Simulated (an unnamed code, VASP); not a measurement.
# Cross-check of SiTe2 between VASP and the unnamed code

Wanted: the spread between two codes on one cell, functional and k mesh. The cell is taken from a series of runs on this material, whose earlier steps may have relaxed, scaled, displaced or heated it; both programs get it as it stands.

Method: plane waves, with VASP 6.6.1 beside it; PBEsol, in the unnamed code.

### 1. The structure

The cell holds 3 atoms: 1 Si and 2 Te. Its edges and angles: a = 3.627 Å, b = 3.627 Å, c = 30.424 Å, α = 90.0°, β = 90.0°, γ = 120.0°. Vacuum lies along c.

Structure file:

```cif
data_structure
_symmetry_space_group_name_H-M 'P 1'
_symmetry_Int_Tables_number 1
_cell_length_a 3.6274
_cell_length_b 3.6274
_cell_length_c 30.4240
_cell_angle_alpha 90.000
_cell_angle_beta 90.000
_cell_angle_gamma 120.000
_cell_volume 346.69
loop_
_atom_site_label
_atom_site_type_symbol
_atom_site_fract_x
_atom_site_fract_y
_atom_site_fract_z
_atom_site_occupancy
Si1 Si 0.00000 0.00000 0.32869 1
Te2 Te 0.33333 0.66667 0.38276 1
Te3 Te 0.66667 0.33333 0.27462 1
```

### 2. VASP: zone-centre phonons, PBEsol

Second derivatives magnify differences that forces hide, and they need a tight electronic threshold.

Lines of VASP's logs that name or quote its potential files are left out.

INCAR

```
SYSTEM = SiTe2
PREC = Accurate
ENCUT = 500
EDIFF = 1E-08
NELM = 120
ISMEAR = 1
SIGMA = 0.2
LREAL = .FALSE.
ALGO = Normal
GGA = PS
NBANDS = 14
LORBIT = 11
LWAVE = .FALSE.
LCHARG = .FALSE.
ISIF = 2
IBRION = 8
LASPH = .TRUE.
GGA_COMPAT = .FALSE.
NELMDL = -8
KPAR = 2
```

POSCAR

```
SiTe2
1.0
    3.6274177137      0.0000000000      0.0000000000
   -1.8137088568      3.1414358902      0.0000000000
    0.0000000000      0.0000000000     30.4240000000
Si Te
1 2
Direct
    0.0000000000      0.0000000000      0.3286878780
    0.3333333333      0.6666666667      0.3827572620
    0.6666666667      0.3333333333      0.2746184940
```

KPOINTS

```
Automatic mesh
0
Gamma
15 15 1
0 0 0
```

PAW data sets: Si and Te (PBE family, release 64).

Launch:

```console
mpirun -np 2 vasp_std
```

Numbers of over 12 decimals in the logs are rounded to 6 here.

Output:

```text
[banner, memory and clock lines left out]
running    2 mpi-ranks, on    1 nodes
 distrk:  each k-point on    1 cores,    2 groups
 distr:  one band on    1 cores,    1 groups

 POSCAR found type information on POSCAR SiTe
 POSCAR found :  2 types and       3 ions
|                                                                             |
|               ----> ADVICE to this user running VASP <----                  |
|                                                                             |
|     You enforced a specific xc type in the INCAR file but a different       |
|     [... a line on the potential file left out ...]
|     I HOPE YOU KNOW WHAT YOU ARE DOING!                                     |
|                                                                             |

 LDA part: xc-table for (Slater+PW92), standard interpolation
 POSCAR, INCAR and KPOINTS ok, starting setup
 FFT: planning ... GRIDC
 FFT: planning ... GRID_SOFT
 FFT: planning ... GRID
 WAVECAR not read
 entering main loop
       N       E                     dE             d eps       ncg     rms          rms(c)
DAV:   1     0.107423336770E+03    0.10742E+03   -0.43061E+03   756   0.738E+02
DAV:   2    -0.260836198450E+01   -0.11003E+03   -0.10215E+03  1268   0.125E+02
DAV:   3    -0.124601421913E+02   -0.98518E+01   -0.97192E+01  1050   0.485E+01
DAV:   4    -0.127437636112E+02   -0.28362E+00   -0.28226E+00  1028   0.101E+01
DAV:   5    -0.127560452195E+02   -0.12282E-01   -0.12279E-01  1224   0.223E+00
DAV:   6    -0.127561919134E+02   -0.14669E-03   -0.14669E-03  1164   0.204E-01
DAV:   7    -0.127561971263E+02   -0.52129E-05   -0.52127E-05  1236   0.350E-02
DAV:   8    -0.127561972503E+02   -0.12400E-06   -0.12397E-06  1166   0.402E-03    0.107E+01
DAV:   9    -0.126220518602E+02    0.13415E+00   -0.13879E-01   966   0.255E+00    0.571E+00
DAV:  10    -0.125880926643E+02    0.33959E-01   -0.81335E-02  1014   0.162E+00    0.675E-01
DAV:  11    -0.125870481090E+02    0.10446E-02   -0.95446E-03   998   0.623E-01    0.322E-01
DAV:  12    -0.125868757310E+02    0.17238E-03   -0.10647E-03  1184   0.192E-01    0.164E-01
DAV:  13    -0.125865108961E+02    0.36483E-03   -0.64989E-04   996   0.138E-01    0.115E-01
DAV:  14    -0.125866460660E+02   -0.13517E-03   -0.65976E-05   960   0.556E-02    0.290E-02
[...]
DAV:  22    -0.125871989499E+02   -0.58320E-05   -0.14022E-07   954   0.117E-03    0.542E-04
DAV:  23    -0.125872012832E+02   -0.23333E-05   -0.27832E-08   940   0.514E-04    0.447E-04
DAV:  24    -0.125872032974E+02   -0.20143E-05   -0.36464E-08   908   0.536E-04    0.274E-04
DAV:  25    -0.125872037481E+02   -0.45067E-06   -0.17617E-09   798   0.204E-04    0.139E-04
DAV:  26    -0.125872040716E+02   -0.32347E-06   -0.24169E-09   698   0.163E-04    0.158E-04
DAV:  27    -0.125872041122E+02   -0.40604E-07    0.38208E-10   786   0.648E-05    0.817E-05
DAV:  28    -0.125872041350E+02   -0.22828E-07    0.51637E-10   672   0.541E-05    0.199E-05
DAV:  29    -0.125872041401E+02   -0.51075E-08    0.64952E-10   798   0.228E-05
   1 F= -.12587204E+02 E0= -.12586647E+02  d E =-.167027E-02
 Linear response reoptimize wavefunctions to high precision
DAV:   1    -0.125872041417E+02   -0.15848E-08    0.66389E-10   654   0.117E-05
DAV:   2    -0.125872041417E+02    0.59117E-11    0.66456E-10   816   0.576E-06
 Linear response DOF=           4
 Linear response progress:
  Degree of freedom:   1/  4
       N       E                     dE             d eps       ncg     rms          rms(c)
RMM:   1    -0.186751604818E-01   -0.18675E-01    0.10977E-02  4328   0.836E-01
RMM:   2    -0.164010306692E-01    0.22741E-02   -0.13420E-03  2904   0.207E-01    0.995E-02
RMM:   3    -0.164388274222E-01   -0.37797E-04   -0.78317E-05  2916   0.529E-02    0.555E-02
RMM:   4    -0.165328423068E-01   -0.94015E-04   -0.39221E-05  2909   0.318E-02    0.566E-03
RMM:   5    -0.165212001360E-01    0.11642E-04   -0.18032E-06  3087   0.827E-03    0.237E-03
RMM:   6    -0.165129573763E-01    0.82428E-05   -0.18722E-07  3182   0.236E-03    0.994E-04
RMM:   7    -0.165136009756E-01   -0.64360E-06   -0.11903E-08  3114   0.780E-04    0.230E-04
RMM:   8    -0.165142994404E-01   -0.69846E-06    0.51216E-09  3283   0.229E-04    0.601E-05
RMM:   9    -0.165143361062E-01   -0.36666E-07    0.22352E-09  3120   0.107E-04    0.454E-05
RMM:  10    -0.165143603674E-01   -0.24261E-07    0.47643E-09  3398   0.359E-05    0.497E-06
RMM:  11    -0.165143624096E-01   -0.20422E-08    0.75229E-09  3230   0.168E-05    0.350E-06
 first order change of Fermi-energy  -0.16090E-03
 force on displaced ion       1 direction 1 :  -4.495   0.000   0.000
 Linear response progress:
  Degree of freedom:   2/  4
       N       E                     dE             d eps       ncg     rms          rms(c)
RMM:   1    -0.364742023509E-01   -0.36474E-01    0.48023E-02  1957   0.102E+00
RMM:   2    -0.321222826271E-01    0.43519E-02   -0.27457E-03  1231   0.315E-01    0.179E-01
RMM:   3    -0.321407017522E-01   -0.18419E-04   -0.15038E-04  1317   0.788E-02    0.830E-02
RMM:   4    -0.321635624846E-01   -0.22861E-04   -0.39606E-05  1275   0.326E-02    0.236E-02
RMM:   5    -0.321736881941E-01   -0.10126E-04   -0.44503E-06  1379   0.104E-02    0.897E-03
RMM:   6    -0.321839173251E-01   -0.10229E-04   -0.10446E-06  1332   0.572E-03    0.365E-03
RMM:   7    -0.321805777133E-01    0.33396E-05   -0.19870E-07  1376   0.210E-03    0.495E-04
RMM:   8    -0.321810428362E-01   -0.46512E-06   -0.13026E-08  1402   0.585E-04    0.315E-04
RMM:   9    -0.321817633852E-01   -0.72055E-06   -0.15886E-08  1397   0.453E-04    0.829E-05
RMM:  10    -0.321816969057E-01    0.66480E-07   -0.35441E-09  1415   0.149E-04    0.513E-05
RMM:  11    -0.321816532372E-01    0.43668E-07   -0.20404E-08  1374   0.270E-04    0.334E-05
RMM:  12    -0.321816678299E-01   -0.14593E-07   -0.43450E-08  1440   0.879E-05    0.214E-05
RMM:  13    -0.321816545941E-01    0.13236E-07    0.26071E-08  1424   0.741E-05    0.181E-05
RMM:  14    -0.321816402145E-01    0.14380E-07    0.39691E-08  1405   0.239E-05    0.734E-06
RMM:  15    -0.321816376517E-01    0.25628E-08   -0.21742E-09  1466   0.399E-05    0.577E-06
 first order change of Fermi-energy   0.37068E-03
 force on displaced ion       1 direction 3 :   0.000  -0.000  -8.676
 Linear response progress:
  Degree of freedom:   3/  4
       N       E                     dE             d eps       ncg     rms          rms(c)
RMM:   1    -0.398277061459E-01   -0.39828E-01    0.28226E-02  7600   0.103E+00
RMM:   2    -0.392431881579E-01    0.58452E-03   -0.19901E-03  5195   0.274E-01    0.688E-02
RMM:   3    -0.393059871237E-01   -0.62799E-04   -0.11764E-04  5209   0.653E-02    0.497E-02
RMM:   4    -0.393767004962E-01   -0.70713E-04   -0.18458E-05  5372   0.256E-02    0.137E-02
RMM:   5    -0.394021619604E-01   -0.25461E-04   -0.15189E-06  5523   0.825E-03    0.317E-03
RMM:   6    -0.393979179420E-01    0.42440E-05   -0.16552E-07  5661   0.247E-03    0.576E-04
RMM:   7    -0.393968741603E-01    0.10438E-05   -0.75610E-08  5844   0.689E-04    0.266E-04
RMM:   8    -0.393969855230E-01   -0.11136E-06   -0.33604E-08  5788   0.264E-04    0.998E-05
RMM:   9    -0.393972989681E-01   -0.31345E-06    0.28182E-08  5888   0.137E-04    0.278E-05
RMM:  10    -0.393972665489E-01    0.32419E-07    0.31839E-08  5938   0.522E-05    0.712E-06
RMM:  11    -0.393972686163E-01   -0.20675E-08   -0.73375E-09  5916   0.211E-05    0.410E-06
 first order change of Fermi-energy  -0.69696E-05
 force on displaced ion       2 direction 1 :  -2.917   0.005   0.005
 Linear response progress:
  Degree of freedom:   4/  4
       N       E                     dE             d eps       ncg     rms          rms(c)
RMM:   1    -0.846465994819E-01   -0.84647E-01    0.47019E-02  1803   0.113E+00
RMM:   2    -0.828992709239E-01    0.17473E-02   -0.29427E-03  1265   0.327E-01    0.108E-01
RMM:   3    -0.828384174687E-01    0.60853E-04   -0.22020E-04  1305   0.848E-02    0.776E-02
RMM:   4    -0.828030025607E-01    0.35415E-04   -0.54453E-05  1316   0.351E-02    0.359E-02
RMM:   5    -0.827952937085E-01    0.77089E-05   -0.16265E-05  1326   0.195E-02    0.124E-02
RMM:   6    -0.827922404275E-01    0.30533E-05   -0.13758E-06  1316   0.620E-03    0.845E-03
RMM:   7    -0.827934764090E-01   -0.12360E-05   -0.41569E-07  1388   0.284E-03    0.143E-03
RMM:   8    -0.827946242411E-01   -0.11478E-05   -0.53744E-08  1365   0.933E-04    0.117E-03
RMM:   9    -0.827971788563E-01   -0.25546E-05   -0.67348E-08  1374   0.751E-04    0.424E-04
RMM:  10    -0.827983897639E-01   -0.12109E-05   -0.31652E-08  1434   0.370E-04    0.178E-04
RMM:  11    -0.828008160954E-01   -0.24263E-05   -0.11570E-07  1395   0.694E-04    0.245E-04
RMM:  12    -0.828008758986E-01   -0.59803E-07   -0.66815E-08  1456   0.152E-04    0.156E-04
RMM:  13    -0.828012874493E-01   -0.41155E-06    0.35143E-08  1456   0.282E-04    0.384E-05
RMM:  14    -0.828013743783E-01   -0.86929E-07    0.12348E-07  1494   0.971E-05    0.528E-05
RMM:  15    -0.828013572378E-01    0.17140E-07   -0.13516E-08  1477   0.105E-04    0.362E-05
RMM:  16    -0.828013727947E-01   -0.15557E-07    0.32014E-08  1495   0.448E-05    0.114E-05
RMM:  17    -0.828014054357E-01   -0.32641E-07    0.12693E-08  1462   0.412E-05    0.483E-06
RMM:  18    -0.828014177096E-01   -0.12274E-07    0.74104E-08  1412   0.202E-05    0.647E-06
RMM:  19    -0.828014238986E-01   -0.61891E-08    0.12715E-08  1373   0.160E-05    0.260E-06
 first order change of Fermi-energy   0.96011E+00
 force on displaced ion       2 direction 3 :   0.000   0.000  -7.488
 Linear response finished
```

OUTCAR, selected parts (step 2):

```text
ion  position               nearest neighbor table
   1  0.000  0.000  0.329-   3 2.66   2 2.66   3 2.66   2 2.66   3 2.66   2 2.66
   2  0.333  0.667  0.383-   1 2.66   1 2.66   1 2.66
   3  0.667  0.333  0.275-   1 2.66   1 2.66   1 2.66

  LATTYP: Found a hexagonal cell.
 ALAT       =     3.6274177137
 C/A-ratio  =     8.3872336745

 Subroutine GETGRP returns: Found 12 space group operations
 (whereof  6 operations were pure point group operations)

The static configuration has the point symmetry C_3v.
 The point group associated with its full space group is D_3d.

 Found     27 irreducible k-points:

   k-points           NKPTS =     27   k-points in BZ     NKDIM =     27   number of bands    NBANDS=     14

   dimension x,y,z NGX =    28 NGY =   28 NGZ =  224
   dimension x,y,z NGXF=    56 NGYF=   56 NGZF=  448

   ENCUT  =  500.0 eV  36.75 Ry    6.06 a.u.   6.61  6.61 55.47*2*pi/ulx,y,z

   NELECT =      16.0000    total number of electrons

 k-points in reciprocal lattice and weights: Automatic mesh
   0.00000000  0.00000000  0.00000000       0.004
   0.06666667  0.00000000  0.00000000       0.027
   0.13333333  0.00000000  0.00000000       0.027
   0.20000000  0.00000000  0.00000000       0.027
   0.26666667  0.00000000  0.00000000       0.027
   0.33333333  0.00000000  0.00000000       0.027
   0.40000000  0.00000000  0.00000000       0.027
   0.46666667  0.00000000  0.00000000       0.027
   0.06666667  0.06666667  0.00000000       0.027
[...]
0.33333333  0.26666667  0.00000000       0.053
   0.33333333  0.33333333  0.00000000       0.009

 average (electrostatic) potential at core
       1 -91.7912       2 -96.1822       3 -96.1822

  Total        2.4979663      2.4979663      0.1287816      0.0000000      0.0000000      0.0000000
  in kB       11.5439670     11.5439670      0.5951444      0.0000000      0.0000000      0.0000000
  external PRESSURE =       7.8943595 kB  Pullay stress =       0.0000000 kB

  energy-cutoff  :      500.00
  volume of cell :      346.69
      direct lattice vectors                 reciprocal lattice vectors
     3.627417714  0.000000000  0.000000000     0.275678204  0.159162885  0.000000000
    -1.813708857  3.141435890  0.000000000     0.000000000  0.318325770  0.000000000
     0.000000000  0.000000000 30.424000000     0.000000000  0.000000000  0.032868788

 POSITION                                       TOTAL-FORCE (eV/Angst)
 -----------------------------------------------------------------------------------
      0.00000      0.00000     10.00000        -0.000000      0.000000     -0.000000
     -0.00000      2.09429     11.64501         0.000000     -0.000000      0.040384
      1.81371      1.04715      8.35499        -0.000000      0.000000     -0.040384
 -----------------------------------------------------------------------------------
    total drift:                               -0.000000      0.000000     -0.000002

 Eigenvectors and eigenvalues of the dynamical matrix
 ----------------------------------------------------

   1 f  =    9.154953 THz    57.522269 2PiTHz  305.376376 cm-1    37.861828 meV
             X         Y         Z           dx          dy          dz
      0.000000  0.000000 10.000000    -0.000000    0.000000    0.949122
     -0.000000  2.094291 11.645007     0.000000   -0.000000   -0.222674
      1.813709  1.047145  8.354993     0.000000   -0.000000   -0.222674

   2 f  =    6.591735 THz    41.417093 2PiTHz  219.876616 cm-1    27.261214 meV
             X         Y         Z           dx          dy          dz
      0.000000  0.000000 10.000000    -0.683343   -0.658296   -0.000000
     -0.000000  2.094291 11.645007     0.160787    0.154893   -0.000000
      1.813709  1.047145  8.354993     0.160787    0.154893    0.000000

   3 f  =    6.591735 THz    41.417093 2PiTHz  219.876616 cm-1    27.261214 meV
             X         Y         Z           dx          dy          dz
      0.000000  0.000000 10.000000     0.658296   -0.683343   -0.000000
     -0.000000  2.094291 11.645007    -0.154893    0.160787    0.000000
      1.813709  1.047145  8.354993    -0.154893    0.160787   -0.000000

   4 f  =    4.513471 THz    28.358974 2PiTHz  150.553184 cm-1    18.666207 meV
             X         Y         Z           dx          dy          dz
      0.000000  0.000000 10.000000     0.000000   -0.000000    0.000000
     -0.000000  2.094291 11.645007    -0.000000    0.000000   -0.707107
      1.813709  1.047145  8.354993     0.000000   -0.000000    0.707107

   5 f  =    2.615892 THz    16.436131 2PiTHz   87.256750 cm-1    10.818453 meV
             X         Y         Z           dx          dy          dz
      0.000000  0.000000 10.000000    -0.000000   -0.000000    0.000000
     -0.000000  2.094291 11.645007     0.509234    0.490592    0.000000
      1.813709  1.047145  8.354993    -0.509234   -0.490592    0.000000

   6 f  =    2.615892 THz    16.436131 2PiTHz   87.256750 cm-1    10.818453 meV
             X         Y         Z           dx          dy          dz
      0.000000  0.000000 10.000000    -0.000000   -0.000000   -0.000000
     -0.000000  2.094291 11.645007    -0.490592    0.509234   -0.000000
      1.813709  1.047145  8.354993     0.490592   -0.509234   -0.000000

   7 f/i=    0.000413 THz     0.002594 2PiTHz    0.013769 cm-1     0.001707 meV
             X         Y         Z           dx          dy          dz
      0.000000  0.000000 10.000000    -0.000000    0.000000    0.314909
     -0.000000  2.094291 11.645007    -0.000000    0.000000    0.671131
      1.813709  1.047145  8.354993    -0.000000    0.000000    0.671131

   8 f/i=    0.006041 THz     0.037960 2PiTHz    0.201522 cm-1     0.024986 meV
             X         Y         Z           dx          dy          dz
      0.000000  0.000000 10.000000     0.012910    0.315471   -0.000000
     -0.000000  2.094291 11.645007     0.027433    0.670375   -0.000000
      1.813709  1.047145  8.354993     0.027433    0.670375   -0.000000

   9 f/i=    0.006041 THz     0.037960 2PiTHz    0.201522 cm-1     0.024986 meV
             X         Y         Z           dx          dy          dz
      0.000000  0.000000 10.000000     0.315471   -0.012910    0.000000
     -0.000000  2.094291 11.645007     0.670375   -0.027433    0.000000
      1.813709  1.047145  8.354993     0.670375   -0.027433    0.000000

 ELASTIC MODULI CONTR FROM IONIC RELAXATION (kBar)
 Direction    XX          YY          ZZ          XY          YZ          ZX
 --------------------------------------------------------------------------------
 XX         -47.1066     -3.4527    -81.8282     -0.0000     30.5879      0.0000
 YY          -3.4527    -47.1066    -81.8282     -0.0000    -30.5879     -0.0000
 ZZ         -81.8282    -81.8282   -264.8714     -0.0000     -0.0000      0.0000
 XY          -0.0000     -0.0000     -0.0000    -21.8270     -0.0000     48.0858
 YZ          30.5879    -30.5879     -0.0000     -0.0000    -42.8654     -0.0000
 ZX           0.0000     -0.0000      0.0000     48.0858     -0.0000   -105.9351
 --------------------------------------------------------------------------------
```

(Continued in part 2 of 2.)

[Lines on the potential files, build, host, timing and source positions are cut from VASP's logs without a mark.]

[Logs are printed without paths, hosts, clocks, repeated set-up lines and the standing remarks that a program may print on its own settings, such as how far it seeks lower states.]

[Hosts, paths, dates, database ids (printed as entryN), source tags and the programs' standing remarks are cut or masked in the printed files.]

[VASP runs that did not converge can be left out without a line of their own.]
